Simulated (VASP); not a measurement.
Method: r2SCAN meta-GGA, VASP's PBE PAW potentials (set 64) (plane waves; VASP 6.6.1).

Input for VASP

**INCAR**
```
# general
SYSTEM  = InSb
PREC    = Accurate
ENCUT   = 400
LREAL   = F
LASPH   = T

# electronic loop
EDIFF   = 1E-6
NELM    = 100
ALGO    = Normal
LMAXMIX = 4
LMIXTAU = T

# smearing
ISMEAR  = 0
SIGMA   = 0.05

# functional
METAGGA = R2SCAN

# ions
IBRION  = 2
NSW     = 60
ISIF    = 3
EDIFFG  = -0.01

# output
LWAVE   = F
LCHARG  = F
```

**KPOINTS**
```
Automatic mesh
0
G
 6 6 6
0 0 0
```

### POSCAR
```
InSb
1
    0.0000000000     3.2447090000     3.2447090000
    3.2447090000     0.0000000000     3.2447090000
    3.2447090000     3.2447090000     0.0000000000
In Sb
1 1
Direct
  0.0000000000   0.0000000000   0.0000000000
  0.2500000000   0.2500000000   0.2500000000
```

POTCAR, in this order: In_d Sb (PBE.64 set). Program: vasp_std.

Output

File OSZICAR:
```
       N       E                     dE             d eps       ncg     rms          rms(c)
DAV:   1     0.567010760758E+02    0.56701E+02   -0.71360E+03   424   0.116E+03
DAV:   2    -0.453314556311E+02   -0.10203E+03   -0.10008E+03   446   0.283E+02
DAV:   3    -0.516429405670E+02   -0.63115E+01   -0.62770E+01   551   0.807E+01
DAV:   4    -0.518190500651E+02   -0.17611E+00   -0.17606E+00   536   0.159E+01
DAV:   5    -0.518239899966E+02   -0.49399E-02   -0.49397E-02   581   0.195E+00    0.542E+00
DAV:   6    -0.487718732374E+02    0.30521E+01   -0.16965E+00   486   0.288E+01    0.293E+00
DAV:   7    -0.486491452890E+02    0.12273E+00   -0.49437E-01   426   0.103E+01    0.147E+00
DAV:   8    -0.488125461784E+02   -0.16340E+00   -0.35758E-01   421   0.669E+00    0.954E-01
DAV:   9    -0.487133852028E+02    0.99161E-01   -0.38931E-02   446   0.260E+00    0.642E-01
DAV:  10    -0.487254380231E+02   -0.12053E-01   -0.85481E-03   436   0.101E+00    0.106E+00
DAV:  11    -0.487346596146E+02   -0.92216E-02   -0.37955E-02   424   0.178E+00    0.310E-01
DAV:  12    -0.487365777180E+02   -0.19181E-02   -0.60475E-03   486   0.494E-01    0.238E-01
DAV:  13    -0.487370466316E+02   -0.46891E-03   -0.17220E-04   490   0.107E-01    0.285E-01
DAV:  14    -0.487356510507E+02    0.13956E-02   -0.70707E-04   462   0.237E-01    0.341E-01
DAV:  15    -0.487355101198E+02    0.14093E-03   -0.32320E-04   481   0.278E-01    0.630E-01
DAV:  16    -0.487369328454E+02   -0.14227E-02   -0.96463E-04   416   0.333E-01    0.986E-01
DAV:  17    -0.487369404429E+02   -0.75975E-05   -0.51122E-05   531   0.658E-02    0.872E-01
DAV:  18    -0.487372473825E+02   -0.30694E-03   -0.20753E-04   421   0.212E-01    0.489E-01
DAV:  19    -0.487372198588E+02    0.27524E-04   -0.29851E-04   426   0.172E-01    0.166E-01
DAV:  20    -0.487373063188E+02   -0.86460E-04   -0.22201E-05   416   0.583E-02    0.547E-02
DAV:  21    -0.487373298805E+02   -0.23562E-04   -0.41104E-05   426   0.793E-02    0.305E-02
DAV:  22    -0.487373301873E+02   -0.30679E-06   -0.10337E-05   426   0.300E-02    0.258E-02
DAV:  23    -0.487373287973E+02    0.13900E-05   -0.53788E-06   416   0.253E-02    0.141E-02
DAV:  24    -0.487373303081E+02   -0.15108E-05   -0.74082E-07   273   0.154E-02    0.369E-03
DAV:  25    -0.487373303385E+02   -0.30479E-07   -0.91406E-08   208   0.465E-03
   1 F= -.48737330E+02 E0= -.48737327E+02  d E =-.487373E+02
       N       E                     dE             d eps       ncg     rms          rms(c)
DAV:   1    -0.490219266225E+02   -0.28460E+00   -0.79389E+00   521   0.605E+01    0.340E+00
DAV:   2    -0.487815146863E+02    0.24041E+00   -0.51207E-01   521   0.160E+01    0.125E+00
DAV:   3    -0.487386166294E+02    0.42898E-01   -0.12116E-01   504   0.742E+00    0.548E-01
DAV:   4    -0.487452655911E+02   -0.66490E-02   -0.11860E-02   424   0.103E+00    0.642E-01
DAV:   5    -0.487441575591E+02    0.11080E-02   -0.12049E-03   426   0.364E-01    0.637E-01
DAV:   6    -0.487366953926E+02    0.74622E-02   -0.13544E-02   416   0.120E+00    0.169E-01
DAV:   7    -0.487446628441E+02   -0.79675E-02   -0.11610E-02   416   0.105E+00    0.882E-01
DAV:   8    -0.487444749738E+02    0.18787E-03   -0.21308E-03   416   0.421E-01    0.447E-01
DAV:   9    -0.487448900564E+02   -0.41508E-03   -0.50745E-04   416   0.275E-01    0.950E-01
DAV:  10    -0.487447751554E+02    0.11490E-03   -0.15880E-04   441   0.164E-01    0.450E-01
DAV:  11    -0.487448367500E+02   -0.61595E-04   -0.13941E-04   416   0.113E-01    0.378E-02
DAV:  12    -0.487448331318E+02    0.36182E-05   -0.77651E-06   597   0.401E-02    0.879E-02
DAV:  13    -0.487448451465E+02   -0.12015E-04   -0.91451E-06   421   0.408E-02    0.655E-02
DAV:  14    -0.487448557914E+02   -0.10645E-04   -0.68904E-06   421   0.297E-02    0.309E-02
DAV:  15    -0.487448570655E+02   -0.12742E-05   -0.70455E-07   291   0.126E-02    0.195E-02
DAV:  16    -0.487448569732E+02    0.92290E-07   -0.38435E-07   268   0.717E-03
   2 F= -.48744857E+02 E0= -.48744671E+02  d E =-.752663E-02
       N       E                     dE             d eps       ncg     rms          rms(c)
DAV:   1    -0.487701533663E+02   -0.25296E-01   -0.64103E-01   521   0.161E+01    0.106E+00
DAV:   2    -0.487490250225E+02    0.21128E-01   -0.48451E-02   511   0.511E+00    0.348E-01
DAV:   3    -0.487457105474E+02    0.33145E-02   -0.85258E-03   506   0.199E+00    0.188E-01
DAV:   4    -0.487459743658E+02   -0.26382E-03   -0.17638E-03   421   0.422E-01    0.158E-01
DAV:   5    -0.487452267340E+02    0.74763E-03   -0.17021E-03   416   0.438E-01    0.559E-02
DAV:   6    -0.487452628412E+02   -0.36107E-04   -0.32428E-03   416   0.645E-01    0.333E-02
DAV:   7    -0.487460931144E+02   -0.83027E-03   -0.41047E-04   416   0.207E-01    0.211E-02
DAV:   8    -0.487461514394E+02   -0.58325E-04   -0.61780E-05   416   0.855E-02    0.118E-02
DAV:   9    -0.487461596042E+02   -0.81648E-05   -0.10926E-05   446   0.388E-02    0.664E-03
DAV:  10    -0.487461608320E+02   -0.12278E-05   -0.60876E-07   348   0.841E-03    0.514E-03
DAV:  11    -0.487461602262E+02    0.60578E-06   -0.10020E-07   223   0.472E-03
   3 F= -.48746160E+02 E0= -.48745960E+02  d E =-.882989E-02
```

**OUTCAR**
```
------------------------ aborting loop because EDIFF is reached ----------------------------------------
  FORCE on cell =-STRESS in cart. coord.  units (eV):
  Direction    XX          YY          ZZ          XY          YZ          ZX
  --------------------------------------------------------------------------------------
  Total        0.0063561      0.0063561      0.0063561      0.0000000      0.0000000      0.0000000
  in kB        0.1445669      0.1445669      0.1445669      0.0000000      0.0000000      0.0000000
  external PRESSURE =       0.1445669 kB  Pullay stress =       0.0000000 kB
  volume of cell :       70.44
      direct lattice vectors                 reciprocal lattice vectors
     0.000000000  3.277938723  3.277938723    -0.152534883  0.152534883  0.152534883
     3.277938723  0.000000000  3.277938723     0.152534883 -0.152534883  0.152534883
     3.277938723  3.277938723 -0.000000000     0.152534883  0.152534883 -0.152534883
  FREE ENERGIE OF THE ION-ELECTRON SYSTEM (eV)
  ---------------------------------------------------
  free  energy   TOTEN  =       -48.7461602262 eV

  energy  without entropy=      -48.7457589018  energy(sigma->0) =      -48.74595956

 reached required accuracy - stopping structural energy minimisation
```
(Selected blocks of OUTCAR.)

### CONTCAR
```
InSb
   1.00000000000000
     0.0000000000000000    3.2779387233345600    3.2779387233345600
     3.2779387233345600    0.0000000000000000    3.2779387233345600
     3.2779387233345600    3.2779387233345600   -0.0000000000000000
  In              Sb
     1     1
Direct
     0.0000000000000000    0.0000000000000000    0.0000000000000000
     0.2500000000000000    0.2500000000000000    0.2500000000000000
```

OUTCAR:
```
 val. band max:        4.5775890503   @ k =   0.0000   0.0000   0.0000

 cond. band min:       5.3206447412   @ k =   0.5000   0.0000   0.0000


 Fermi energy:         4.5864992974

 k-point     1 :       0.0000    0.0000    0.0000
  band No.  band energies     occupation
      1     -10.4732      2.00000
      2     -10.4732      2.00000
      3     -10.4732      2.00000
      4     -10.3819      2.00000
      5     -10.3819      2.00000
      6      -6.3361      2.00000
      7       4.5567      1.60049
      8       4.5567      1.60027
      9       4.5567      1.60027
     10       4.5776      1.19897
     11       7.7752      0.00000
     12       7.7753      0.00000
     13       7.7753      0.00000

 k-point     2 :       0.1667    0.0000    0.0000
  band No.  band energies     occupation
      1     -10.4844      2.00000
      2     -10.4680      2.00000
      3     -10.4679      2.00000
      4     -10.3822      2.00000
      5     -10.3821      2.00000
      6      -6.0860      2.00000
      7       2.1409      2.00000
      8       4.2305      2.00000
      9       4.2305      2.00000
     10       5.7368      0.00000
     11       8.2277      0.00000
     12       8.2277      0.00000
     13       8.5378      0.00000

 k-point     3 :       0.3333    0.0000    0.0000
  band No.  band energies     occupation
      1     -10.5064      2.00000
      2     -10.4586      2.00000
      3     -10.4585      2.00000
      4     -10.3814      2.00000
      5     -10.3814      2.00000
      6      -5.4425      2.00000
      7      -0.0449      2.00000
      8       3.7530      2.00000
      9       3.7531      2.00000
     10       5.4800      0.00000
     11       8.6447      0.00000
     12       8.6447      0.00000
     13      10.6625      0.00000

 k-point     4 :       0.5000    0.0000    0.0000
  band No.  band energies     occupation
      1     -10.5172      2.00000
      2     -10.4545      2.00000
      3     -10.4545      2.00000
...
```

Energy and stress use the plane-wave basis of the starting cell. Unless said otherwise, spin-orbit coupling is left out, though it shifts the bands of the heavy elements here. The printed band edges don't bound the gap: the "val. band max" is band 10 at Γ, the lowest conduction band, which smearing partly fills because it lies just above the top valence bands (7 to 9).

The structure was generated: InSb was put into the zinc blende type (F-43m), its phase at ambient conditions. This run relaxes it. Symmetry was kept, so distortions that lower it aren't found.
